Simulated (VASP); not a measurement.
Here is the system:

```
CELL_PARAMETERS angstrom
      2.39500    -3.63500     0.00000
      2.39500     3.63500     0.00000
      0.00000     0.00000     9.79000
ATOMIC_POSITIONS crystal
  I  0.83858 0.83772 0.87423
  I  0.65703 0.65633 0.38696
  I  0.35102 0.34819 0.60781
  I  0.15338 0.15775 0.13100
```

Level of theory: PBE GGA, VASP's PBE PAW potentials (set 64) (plane waves; VASP). Numerical set-up: 300 eV cut-off, 6×6×3 Γ-centred mesh, Fermi-Dirac smearing of 0.020 eV, potentials I.

Q: The ions are relaxed. Give the cell that the relaxation ends in.

A: 
```
CELL_PARAMETERS angstrom
      2.39500    -3.63500     0.00000
      2.39500     3.63500     0.00000
      0.00000     0.00000     9.79000
ATOMIC_POSITIONS crystal
  I  0.75422 0.75421 0.87498
  I  0.74544 0.74541 0.37470
  I  0.40340 0.41482 0.62517
  I  0.09693 0.08556 0.12515
```
Space group P2_1 (4), at a tolerance of 0.03 Å.

Q: How much energy does the relaxation gain?

A: The energy (σ→0) changes by -79.7 meV/atom, in 45 ionic steps.

The structure is a typed I crystal. In the starting cell atoms are displaced from their ideal sites. This run relaxes the ions in a fixed cell. It doesn't return to the I₂ molecules of real solid iodine, but ends in chains with nearly equal I–I bonds, so the energy gained includes this change of bonding. The run is one of a series of settings (EDIFFG = -0.03, IBRION = 2, NSW = 50 against the base run), some of them coarse on purpose.
